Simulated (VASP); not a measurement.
# PW in VASP: further runs

Runs on PW. Level: PBE. Tasks: single point.

Everything below comes from runs of VASP 6.6.1. Logs are shortened: lines on timing, memory, paths and dates and some standing lists are left out, and cuts for length are marked.

## (1) The cell of the first run

The structure is tetragonal, space group I4mm (No. 107). Conventional cell: a = 3.511 Å, b = 3.511 Å, c = 4.966 Å, α = 90.00°, β = 90.00°, γ = 90.00°. Within 3.2 Å of W (site symmetry 4mm) lie 6 P at 2.43 to 2.53 Å. P (site symmetry 4mm) has 6 W at 2.43 to 2.53 Å within 3.2 Å.

## (2) Single point, PBE (atom 2 (P) moved 0.05 Å along y)

The input, INCAR:

```
PREC     = Accurate       # precision mode
ENCUT    = 500            # plane-wave cutoff, eV
EDIFF    = 1E-6           # SCF threshold, eV
ISMEAR   = 0              # smearing method
SIGMA    = 0.05           # smearing width, eV
LREAL    = F              # projectors in reciprocal space
LASPH    = T              # aspherical terms in the spheres
NELM     = 120            # most SCF steps
ALGO     = Normal         # electronic algorithm
ISIF     = 2              # what is computed and relaxed
LWAVE    = F              # write WAVECAR
LCHARG   = F              # write CHGCAR
GGA      = PE             # functional
NBANDS   = 16             # bands
GGA_COMPAT= F
```

The input, KPOINTS:

```
Automatic mesh
0
Gamma
  12 12 12
```

The input, POSCAR:

```
PW
1.0
    0.0000000000      2.4828567913      2.4828567913
    2.4828567913      0.0000000000      2.4828567913
    2.4828567913      2.4828567913      0.0000000000
W P
1 1
Direct
    0.5000000000      0.5000000000      0.5000000000
    0.0100690463     -0.0100690463      0.0100690463
```

Potentials or basis: VASP PAW PBE potentials, release 64 (W_sv, P).

The run is started by

```bash
$ cat potpaw_PBE.64/W_sv/POTCAR potpaw_PBE.64/P/POTCAR > POTCAR
$ mpirun -np 1 vasp_std > vasp.out
```

OUTCAR:

```text
PREC = Accurate
   ENCUT = 500
   EDIFF = 1E-6
   ISMEAR = 0
   LREAL = F
   LASPH = T
   NELM = 120
   ISIF = 2
   GGA = PE

 ion  position               nearest neighbor table
   1  0.500  0.500  0.500-   2 2.43   2 2.48   2 2.48   2 2.48   2 2.48   2 2.53
   2  0.010  0.990  0.010-   1 2.43   1 2.48   1 2.48   1 2.48   1 2.48   1 2.53

  LATTYP: Found a face centered cubic cell.
 ALAT       =     4.9657135826

  Lattice vectors:

 A1 = (   0.0000000000,   2.4828567913,   2.4828567913)
 A2 = (   2.4828567913,   0.0000000000,   2.4828567913)
 A3 = (   2.4828567913,   2.4828567913,   0.0000000000)

Analysis of symmetry for initial positions (statically):
=====================================================================
 Subroutine PRICEL returns:
 Original cell was already a primitive cell.

 Routine SETGRP: Setting up the symmetry group for a
 face centered cubic supercell.

 Subroutine GETGRP returns: Found  8 space group operations
 (whereof  8 operations were pure point group operations)
 out of a pool of 48 trial point group operations.

The static configuration has the point symmetry C_4v.

Analysis of symmetry for dynamics (positions and initial velocities):
=====================================================================
 Subroutine PRICEL returns:
 Original cell was already a primitive cell.

 Routine SETGRP: Setting up the symmetry group for a
 face centered cubic supercell.

 Subroutine GETGRP returns: Found  8 space group operations
 (whereof  8 operations were pure point group operations)
 out of a pool of 48 trial point group operations.

The dynamic configuration has the point symmetry C_4v.

 Subroutine INISYM returns: Found  8 space group operations
 (whereof  8 operations are pure point group operations),
 and found     1 'primitive' translations

----------------------------------------------------------------------------------------

                                     Primitive cell

  volume of cell :      30.6115

  direct lattice vectors                    reciprocal lattice vectors
     0.000000000  2.482856791  2.482856791    -0.201380926  0.201380926  0.201380926
     2.482856791  0.000000000  2.482856791     0.201380926 -0.201380926  0.201380926
     2.482856791  2.482856791  0.000000000     0.201380926  0.201380926 -0.201380926

  length of vectors
     3.511289748  3.511289748  3.511289748     0.348801996  0.348801996  0.348801996

  position of ions in fractional coordinates (direct lattice)
     0.500000000  0.500000000  0.500000000
     0.010069046  0.989930954  0.010069046

  ion indices of the primitive-cell ions
   primitive index   ion index
                 1           1
                 2           2

----------------------------------------------------------------------------------------

 KPOINTS: Automatic mesh

Automatic generation of k-mesh.
 Grid dimensions read from file:
 generate k-points for:   12   12   12

 Generating k-lattice:

  Cartesian coordinates                     Fractional coordinates (reciprocal lattice)
    -0.016781744  0.016781744  0.016781744     0.083333333  0.000000000  0.000000000
     0.016781744 -0.016781744  0.016781744     0.000000000  0.083333333  0.000000000
     0.016781744  0.016781744 -0.016781744     0.000000000  0.000000000  0.083333333

  Length of vectors
     0.029066833  0.029066833  0.029066833

  Shift w.r.t. Gamma in fractional coordinates (k-lattice)
     0.000000000  0.000000000  0.000000000

 Subroutine IBZKPT returns following result:
 ===========================================

 Found    163 irreducible k-points:

 Following reciprocal coordinates:
            Coordinates               Weight
  0.000000  0.000000  0.000000      1.000000
  0.083333  0.000000  0.000000      8.000000
  0.166667  0.000000  0.000000      8.000000
  0.250000  0.000000  0.000000      8.000000
  0.333333  0.000000  0.000000      8.000000
  0.416667  0.000000  0.000000      8.000000
[... 16 lines left out ...]
  0.083333  0.000000 -0.333333      8.000000
 -0.250000  0.083333  0.000000     16.000000
 [... further k-points ...]
   k-points           NKPTS =    163   k-points in BZ     NKDIM =    163   number of bands    NBANDS=     16
   number of dos      NEDOS =    301   number of ions     NIONS =      2
   total plane-waves  NPLWV =  21952
   dimension x,y,z NGX =    28 NGY =   28 NGZ =   28
   dimension x,y,z NGXF=    56 NGYF=   56 NGZF=   56
   ions per type =               1   1
   NGX,Y,Z   is equivalent  to a cutoff of  13.26, 13.26, 13.26 a.u.
   NGXF,Y,Z  is equivalent  to a cutoff of  26.51, 26.51, 26.51 a.u.
 SYSTEM =  unknown system
   PREC   = accura    normal or accurate (medium, high low for compatibility)
   ISTART =      0    job   : 0-new  1-cont  2-samecut
   ICHARG =      2    charge: 1-file 2-atom 10-const
   ISPIN  =      1    spin polarized calculation?
   LNONCOLLINEAR =      F non collinear calculations
   LSORBIT =      F    spin-orbit coupling
   LASPH  =      T    aspherical Exc in radial PAW
   ENCUT  =  500.0 eV  36.75 Ry    6.06 a.u.   6.40  6.40  6.40*2*pi/ulx,y,z
   NELM   =    120;   NELMIN=  2; NELMDL= -5     # of ELM steps
   EDIFF  = 0.1E-05   stopping-criterion for ELM
   LREAL  =      F    real-space projection
   EDIFFG = 0.1E-04   stopping-criterion for IOM
   NSW    =      0    number of steps for IOM
   IBRION =     -1    ionic relax: 0-MD 1-quasi-New 2-CG
   NFREE  =      0    steps in history (QN), initial steepest desc. (CG)
   ISIF   =      2    stress and relaxation
   ISYM   =      2    0-nonsym 1-usesym 2-fastsym
   POTIM  = 0.5000    time-step for ionic-motion
   TEBEG  =    0.0;   TEEND  =   0.0 temperature during run
   PSTRESS=    0.0 pullay stress
   NELECT =      19.0000    total number of electrons
   NUPDOWN=      -1.0000    fix difference up-down
   EMIN   =  10.00;   EMAX   =-10.00  energy-range for DOS
   EFERMI =   0.00;   METHOD = LEGACY
   ISMEAR =     0;   SIGMA  =   0.05  broadening in eV -4-tet -1-fermi 0-gaus
   EFERMI_NEDOS =   21; number of points for ismear=-14 and -15
   IALGO  =     38    algorithm
   IMIX   =      4    mixing-type and parameters
     AMIX     =   0.40;   BMIX     =  1.00
     AMIX_MAG =   1.60;   BMIX_MAG =  1.00
  volume/ion in A,a.u.               =      15.31       103.29
  Fermi-wavevector in a.u.,A,eV,Ry     =   1.396468  2.638942 26.533037  1.950123
  Thomas-Fermi vector in A             =   2.519819
   LORBIT       =      0    0 simple, 1 ext, 2 COOP (PROOUT), +10 PAW based schemes
   GGA     = PE    functional components
   LHFCALC =     F    Hartree Fock is set to
   AEXX    =    0.0000 exact exchange contribution
   IVDW    =     0    specifies the selected vdW correction
   LEPSILON=     F    determine dielectric tensor
   LRPA    =     F    only Hartree local field effects (RPA)
 non-spin polarized calculation
 Gauss-broadening in eV      SIGMA  =   0.05
  energy-cutoff  :      500.00
  volume of cell :       30.61
 maximum number of plane-waves:       794
 NGX is ok and might be reduce to    28
   NGX = 13   NGY = 13   NGZ = 13

 number of electron      19.0000000 magnetization

 Free energy of the ion-electron system (eV)
  ---------------------------------------------------
  ext. energy  EPLUGINS =         0.00000000
  ---------------------------------------------------
  free energy    TOTEN  =       -17.52813209 eV

  energy without entropy =      -17.52502908  energy(sigma->0) =      -17.52658059

 E-fermi :  10.9984     XC(G=0): -12.4375

 val. band max:       10.9921475862   @ k =   0.4167   0.2500   0.0000
 cond. band min:      11.0077037771   @ k =   0.0833  -0.3333   0.2500
 fundamental gap:      0.0155561908
 Fermi energy:        10.9983909159

 k-point     1 :       0.0000    0.0000    0.0000
  band No.  band energies     occupation
      1     -63.7705      2.00000
      2     -27.9650      2.00000
      3     -27.9647      2.00000
      4     -27.9647      2.00000
      5      -3.5886      2.00000
      6       8.4065      2.00000
[... 8 lines left out ...]
     15      19.1716      0.00000
     16      24.5835      0.00000

 k-point     2 :       0.0833    0.0000    0.0000
  band No.  band energies     occupation
      1     -63.7702      2.00000
      2     -27.9761      2.00000
      3     -27.9663      2.00000
      4     -27.9662      2.00000
      5      -3.4509      2.00000
      6       7.9029      2.00000
[... 8 lines left out ...]
     15      19.4403      0.00000
     16      23.7027      0.00000

 k-point     3 :       0.1667    0.0000    0.0000
  band No.  band energies     occupation
      1     -63.7691      2.00000
      2     -28.0066      2.00000
      3     -27.9702      2.00000
      4     -27.9700      2.00000
      5      -3.0478      2.00000
      6       6.8015      2.00000
[... 8 lines left out ...]
     15      19.8650      0.00000
     16      22.5560      0.00000

 k-point     4 :       0.2500    0.0000    0.0000
  band No.  band energies     occupation
      1     -63.7676      2.00000
      2     -28.0479      2.00000
      3     -27.9755      2.00000
      4     -27.9753      2.00000
      5      -2.4101      2.00000
      6       5.4659      2.00000
[... 8 lines left out ...]
     15      20.6206      0.00000
     16      21.1581      0.00000

 k-point     5 :       0.3333    0.0000    0.0000
  band No.  band energies     occupation
      1     -63.7660      2.00000
      2     -28.0888      2.00000
      3     -27.9807      2.00000
      4     -27.9805      2.00000
      5      -1.5967      2.00000
      6       4.1143      2.00000
[... 8 lines left out ...]
     15      19.5729      0.00000
     16      19.5819      0.00000

 k-point     6 :       0.4167    0.0000    0.0000
  band No.  band energies     occupation
      1     -63.7649      2.00000
      2     -28.1186      2.00000
      3     -27.9846      2.00000
      4     -27.9844      2.00000
      5      -0.7381      2.00000
      6       2.9308      2.00000
[... 8 lines left out ...]
     15      18.6162      0.00000
     16      18.6263      0.00000
[... 267 lines left out ...]
 k-point    21 :       0.0833    0.0000   -0.4167
  band No.  band energies     occupation
      1     -63.7646      2.00000
      2     -28.1208      2.00000
      3     -27.9940      2.00000
      4     -27.9858      2.00000
      5      -0.5125      2.00000
      6       2.7380      2.00000
[... 8 lines left out ...]
     15      18.7659      0.00000
     16      19.0496      0.00000

 k-point    22 :      -0.3333    0.0833    0.0000
  band No.  band energies     occupation
      1     -63.7654      2.00000
      2     -28.0981      2.00000
      3     -27.9922      2.00000
      4     -27.9811      2.00000
      5      -1.2567      2.00000
      6       3.6962      2.00000
[... 8 lines left out ...]
     15      18.9496      0.00000
     16      19.2728      0.00000

 k-point    23 :       0.0833    0.0000   -0.3333
  band No.  band energies     occupation
      1     -63.7654      2.00000
      2     -28.0980      2.00000
      3     -27.9923      2.00000
      4     -27.9810      2.00000
      5      -1.2570      2.00000
      6       3.6952      2.00000
[... 8 lines left out ...]
     15      18.9474      0.00000
     16      19.2772      0.00000

 k-point    24 :      -0.2500    0.0833    0.0000
  band No.  band energies     occupation
      1     -63.7668      2.00000
      2     -28.0621      2.00000
      3     -27.9874      2.00000
      4     -27.9752      2.00000
      5      -2.0697      2.00000
      6       4.9134      2.00000
[... 8 lines left out ...]
     15      20.0288      0.00000
     16      20.8181      0.00000

 [... further k-points ...]

------------------------ aborting loop because EDIFF is reached ----------------------------------------

  FORCE on cell =-STRESS in cart. coord.  units (eV):
  Direction    XX          YY          ZZ          XY          YZ          ZX
  --------------------------------------------------------------------------------------
  -------------------------------------------------------------------------------------
  Total       -0.0027865      0.2061987     -0.0027865      0.0000000      0.0000000      0.0000000
  in kB       -0.1458401     10.7922380     -0.1458401      0.0000000      0.0000000      0.0000000
  external PRESSURE =       3.5001860 kB  Pullay stress =       0.0000000 kB

 VOLUME and BASIS-vectors are now :
 -----------------------------------------------------------------------------
  energy-cutoff  :      500.00
  volume of cell :       30.61
      direct lattice vectors                 reciprocal lattice vectors
     0.000000000  2.482856791  2.482856791    -0.201380926  0.201380926  0.201380926
     2.482856791  0.000000000  2.482856791     0.201380926 -0.201380926  0.201380926
     2.482856791  2.482856791  0.000000000     0.201380926  0.201380926 -0.201380926

 POSITION                                       TOTAL-FORCE (eV/Angst)
 -----------------------------------------------------------------------------------
      2.48286      2.48286      2.48286         0.000000      0.166010      0.000000
      2.48286      0.05000      2.48286         0.000000     -0.166010      0.000000
 -----------------------------------------------------------------------------------
    total drift:                               -0.000000      0.000014      0.000000

  FREE ENERGIE OF THE ION-ELECTRON SYSTEM (eV)
  ---------------------------------------------------
  free  energy   TOTEN  =       -17.5281320938 eV

  energy  without entropy=      -17.5250290831  energy(sigma->0) =      -17.52658059
```

Wall time 2 min (1 thread of Intel Xeon 8259CL, shared host); peak memory 0.21 GiB.

What came out:

| Item | Value |
| --- | --- |
| Free energy | -17.5281 eV |
| Pressure | 0.4 GPa |
| Largest force | 0.166 eV/Å |
| Band gap on the k mesh | zero (an odd number of electrons rules out a gap without spin polarisation) |

Forces on the atoms (eV/Å):
```
W    0.000  0.166  0.000
P    0.000 -0.166  0.000
```

Caveat: the cell differs from its parent crystal (atom 2 (P) moved 0.05 Å along y); spin-orbit coupling is left out, which moves the levels of the heavy elements.

(Continued in part 2 of 2.)
